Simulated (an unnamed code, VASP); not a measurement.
# Si2Ni in two plane-wave programs, part 2 of 2

Wanted: the spread between two codes on one cell, functional and k mesh. The structure shown is the end of the unnamed-code relaxation below.

VASP 6.6.1 and the unnamed code.

So far. Step 3 (VASP: single point, PBEsol, pair 1): The run ends at a pressure of 2.00 GPa.

### Step 6. VASP: single point, PBEsol, pair 2

Level of this step: PBEsol, no spin polarisation; plane waves and PAW (Ni, Si) (VASP).

The same cell, functional, mesh and smearing now go to VASP, with its own data sets.

Input file INCAR:

```
SYSTEM = Si2Ni
PREC = Accurate
ENCUT = 600
EDIFF = 1E-06
NELM = 120
ISMEAR = -1
SIGMA = 0.05
LREAL = .FALSE.
ALGO = Normal
GGA = PS
NBANDS = 24
LASPH = .TRUE.
LORBIT = 11
LWAVE = .FALSE.
LCHARG = .FALSE.
ISIF = 2
GGA_COMPAT = .FALSE.
KPAR = 2
```

Input file POSCAR:

```
Si2Ni
1.0
    3.8500321300      0.0000000000      0.0000000000
    0.0000000000      3.8500321300      0.0000000000
    0.0000000000      0.0000000000      5.3044587540
Ni Si
2 4
Direct
    0.0000000000      0.0000000000      0.0000000000
    0.5000000000      0.5000000000      0.5000000000
    0.5000000000      0.0000000000      0.2500000000
    0.5000000000      0.0000000000      0.7500000000
    0.0000000000      0.5000000000      0.7500000000
    0.0000000000      0.5000000000      0.2500000000
```

Input file KPOINTS:

```
Automatic mesh
0
Gamma
11 11 8
0 0 0
```

Potentials, in the order of the species: Ni and Si (PBE family, release 64).

Launch:

```
$ mpirun -np 2 vasp_std
```

Numbers of over 12 decimals in the logs are rounded to 6 here.

The log of the run:

```text
[banner, memory and clock lines left out]
running    2 mpi-ranks, on    1 nodes
[...]
[... a notice as in an earlier step ...]

 LDA part: xc-table for (Slater+PW92), standard interpolation
 POSCAR, INCAR and KPOINTS ok, starting setup
[...]
entering main loop
       N       E                     dE             d eps       ncg     rms          rms(c)
DAV:   1     0.206163366975E+03    0.20616E+03   -0.17026E+04  5040   0.175E+03
DAV:   2    -0.262696012716E+02   -0.23243E+03   -0.22360E+03  5064   0.337E+02
DAV:   3    -0.420543814586E+02   -0.15785E+02   -0.15338E+02  6552   0.989E+01
DAV:   4    -0.425011340107E+02   -0.44675E+00   -0.44568E+00  6000   0.161E+01
[...]
DAV:  13    -0.379617274266E+02    0.27774E-04   -0.25400E-04  7128   0.297E-01    0.216E-02
DAV:  14    -0.379617267475E+02    0.67905E-06   -0.23505E-05  7136   0.730E-02    0.410E-03
DAV:  15    -0.379617268239E+02   -0.76418E-07   -0.48486E-07  3824   0.616E-03
   1 F= -.37961727E+02 E0= -.37955201E+02  d E =-.130525E-01
```

Hardware: 2 MPI ranks of Intel Xeon Platinum 8488C (Sapphire Rapids), shared host.

OUTCAR, selected parts (step 6):

```text
  Total       -0.5133256     -0.5133256      0.0550585      0.0000000      0.0000000      0.0000000
  in kB      -10.4600489    -10.4600489      1.1219278      0.0000000      0.0000000      0.0000000
  external PRESSURE =      -6.5993900 kB  Pullay stress =       0.0000000 kB

 POSITION                                       TOTAL-FORCE (eV/Angst)
 -----------------------------------------------------------------------------------
      0.00000      0.00000      0.00000         0.000000      0.000000     -0.000000
      1.92502      1.92502      2.65223        -0.000000     -0.000000      0.000000
      1.92502      0.00000      1.32611         0.000000      0.000000     -0.000000
      1.92502      0.00000      3.97834         0.000000      0.000000     -0.000000
      0.00000      1.92502      3.97834         0.000000      0.000000     -0.000000
      0.00000      1.92502      1.32611         0.000000      0.000000      0.000000
 -----------------------------------------------------------------------------------
    total drift:                                0.000000      0.000000     -0.000000

  FREE ENERGIE OF THE ION-ELECTRON SYSTEM (eV)
  ---------------------------------------------------
  free  energy   TOTEN  =       -37.9617268239 eV

  energy  without entropy=      -37.9486743249  energy(sigma->0) =      -37.95520057

[... 1 part as in an earlier step ...]

[... 2 further parts left out ...]
[key lines of the parts left out:]
E-fermi :  10.4143
```

The run ends at a pressure of -0.66 GPa.

### Step 7. Differences

What differs besides the data sets and the points named for the pairs above, as far as they apply: the data sets hold 52 valence electrons in the unnamed code (on its PAW soft_1 files) and 36 in VASP. Total energies have different zeros and are not compared.

Compared:

```
      quantity  unnamed  VASP  difference
pressure (GPa)   -0.76  -0.66       -0.10
```

### Step 8. The unnamed code: relaxation, PBEsol

This run makes the geometry at which the two programs are then compared. The cell compared in this pair holds 79.13 Å³, against 78.63 Å³ for the pair before.

The structure compared here is the end of the unnamed-code relaxation.

Input file input.yaml:

```yaml
crystal:
  lattice:
    - [3.88815126, 0.0, 0.0]
    - [0.0, 3.88815126, 0.0]
    - [0.0, 0.0, 5.326168692]
  atoms:
    - { symbol: Ni, position: [0.0, 0.0, 0.0] }
    - { symbol: Ni, position: [0.5, 0.5, 0.5] }
    - { symbol: Si, position: [0.5, 0.0, 0.25] }
    - { symbol: Si, position: [0.5, 0.0, 0.75] }
    - { symbol: Si, position: [0.0, 0.5, 0.75] }
    - { symbol: Si, position: [0.0, 0.5, 0.25] }
kpoints:
  mp_grid: { grid: [11, 11, 8] }
scf:
  occupations: { method: fermi_dirac, width: 0.05 }
hamiltonian:
  xc: pbesol
  pseudopotentials: { kind: paw, paw: { folder: soft_1 }, xc_functional: pbe }
basis:
  ecutwfc: 600
output:
  forces: true
  stress: true
  write_density: true
  write_potential: true
  elf: true
  volumetric_format: npy
relax:
  f_tol: 0.005
  max_steps: 70
  cell: { stress_tol: 0.02, p_target: 0, fix: [a, b, alpha, beta, gamma] }
```

Launch:

```
$ dft run input.yaml --threads 4 --pin off --max-ram 10240MiB --backend cpu --events-out ev --progress --plain --runs-dir out
```

The log of the run:

```text
[...]
Crystal: 6 atoms, lattice volume = 80.520 Å³
Basis set: ecut = 600 eV, 2717 PW (Γ), exchange–correlation on 64×64×90 points (8 copies of the dense FFT grid, shifted against one another)
Bands: 32, of which v1, the nominal top of the filled ones, is band 26 counted from 1 (25 counted from 0)
Symmetry: 32 space group operations
[...]
k-points: 105 of 968
[...]
cell:  # Å, volume = 79.1304 Å³
    - [3.88815126, 0, 0]
    - [0, 3.88815126, 0]
    - [0, 0, 5.234280]
  atoms:
    - { symbol: Ni, position: [0, 0, 0] }
    - { symbol: Ni, position: [0.500000, 0.500000, 0.5] }
    - { symbol: Si, position: [0.500000, 0, 0.25] }
    - { symbol: Si, position: [0.500000, 0, 0.75] }
    - { symbol: Si, position: [0, 0.500000, 0.75] }
    - { symbol: Si, position: [0, 0.500000, 0.25] }
[key lines of the parts left out:]
SCF converged after 6 iterations
Free energy (F): -14098.639988 eV
Fermi energy:    13.053811 eV
P = ⅓ Tr σ = -1.7826 GPa (-17.826 kbar)
```

The job ended after 24 s (4 threads of Intel Xeon Platinum 8375C at 2.90GHz (Ice Lake), shared host; peak memory 0.76 GiB).

### Step 9. VASP: single point, PBEsol, pair 3

The same cell, functional, mesh and smearing now go to VASP, with its own data sets.

INCAR is that of step 6.

Edit POSCAR of step 6 so:

```diff
@@ -2,5 +2,5 @@
 1.0
-    3.8500321300      0.0000000000      0.0000000000
-    0.0000000000      3.8500321300      0.0000000000
-    0.0000000000      0.0000000000      5.3044587540
+    3.8881512600      0.0000000000      0.0000000000
+    0.0000000000      3.8881512600      0.0000000000
+    0.0000000000      0.0000000000      5.2342797646
 Ni Si
```

KPOINTS is that of step 6.

Launch:

```
$ mpirun -np 2 vasp_std
```

The log of the run:

```text
[... set-up lines as in an earlier step ...]
 entering main loop
       N       E                     dE             d eps       ncg     rms          rms(c)
DAV:   1     0.204686529045E+03    0.20469E+03   -0.17000E+04  5040   0.175E+03
DAV:   2    -0.266598058418E+02   -0.23135E+03   -0.22294E+03  5072   0.336E+02
DAV:   3    -0.420195790853E+02   -0.15360E+02   -0.15004E+02  6488   0.980E+01
DAV:   4    -0.424654655777E+02   -0.44589E+00   -0.44456E+00  5976   0.160E+01
[...]
DAV:  13    -0.379439164788E+02    0.32157E-04   -0.26068E-04  7136   0.302E-01    0.208E-02
DAV:  14    -0.379439160984E+02    0.38032E-06   -0.23940E-05  7216   0.713E-02    0.428E-03
DAV:  15    -0.379439161437E+02   -0.45267E-07   -0.52137E-07  3712   0.699E-03
   1 F= -.37943916E+02 E0= -.37937049E+02  d E =-.137347E-01
```

Hardware: 2 MPI ranks of Intel Xeon Platinum 8488C (Sapphire Rapids), shared host.

Parts of OUTCAR (step 9):

```text
  Total       -1.2693174     -1.2693174      0.0429755      0.0000000     -0.0000000      0.0000000
  in kB      -25.7002629    -25.7002629      0.8701377      0.0000000     -0.0000000      0.0000000
  external PRESSURE =     -16.8434627 kB  Pullay stress =       0.0000000 kB

 POSITION                                       TOTAL-FORCE (eV/Angst)
 -----------------------------------------------------------------------------------
      0.00000      0.00000      0.00000         0.000000      0.000000     -0.000000
      1.94408      1.94408      2.61714        -0.000000     -0.000000      0.000000
      1.94408      0.00000      1.30857         0.000000      0.000000     -0.000000
      1.94408      0.00000      3.92571         0.000000      0.000000      0.000000
      0.00000      1.94408      3.92571         0.000000      0.000000     -0.000000
      0.00000      1.94408      1.30857         0.000000      0.000000     -0.000000
 -----------------------------------------------------------------------------------
    total drift:                                0.000000      0.000000     -0.000000

  FREE ENERGIE OF THE ION-ELECTRON SYSTEM (eV)
  ---------------------------------------------------
  free  energy   TOTEN  =       -37.9439161437 eV

  energy  without entropy=      -37.9301814264  energy(sigma->0) =      -37.93704879

[... 1 part as in an earlier step ...]

[... 2 further parts left out ...]
[key lines of the parts left out:]
E-fermi :  10.3021
```

The run ends at a pressure of -1.68 GPa.

### Step 10. Comparison

What differs besides the data sets and the points named for the pairs above, as far as they apply: the data sets hold 52 valence electrons in the unnamed code (on its PAW soft_1 files) and 36 in VASP. Total energies have different zeros and are not compared.

Compared:

```
      quantity  unnamed  VASP  difference
pressure (GPa)   -1.78  -1.68       -0.10
```

### Step 11. Outcome

```
difference in pressure (single point, PBEsol, pair 1) : -0.079 GPa
difference in pressure (single point, PBEsol, pair 2) : -0.10 GPa
difference in pressure (single point, PBEsol, pair 3) : -0.098 GPa
```

In words: The difference in pressure is -0.10 GPa (single point, PBEsol, pair 2), within the 1 GPa picked in this series as the mark of a large difference. The data sets hold unlike numbers of valence electrons (52 in the unnamed code and 36 in VASP), so part of the differences may come from the potentials. 1 further pair of this series is not shown here. Such differences can come from data sets, numerical settings and the points named under the comparisons, not from the functional's error against experiment.

[Lines on the potential files, build, host, timing and source positions are cut from VASP's logs without a mark.]

[Logs are printed without paths, hosts, clocks, repeated set-up lines and the standing remarks that a program may print on its own settings, such as how far it seeks lower states.]

[Hosts, paths, dates, database ids (printed as entryN), source tags and the programs' standing remarks are cut or masked in the printed files.]

[VASP runs that did not converge can be left out without a line of their own.]
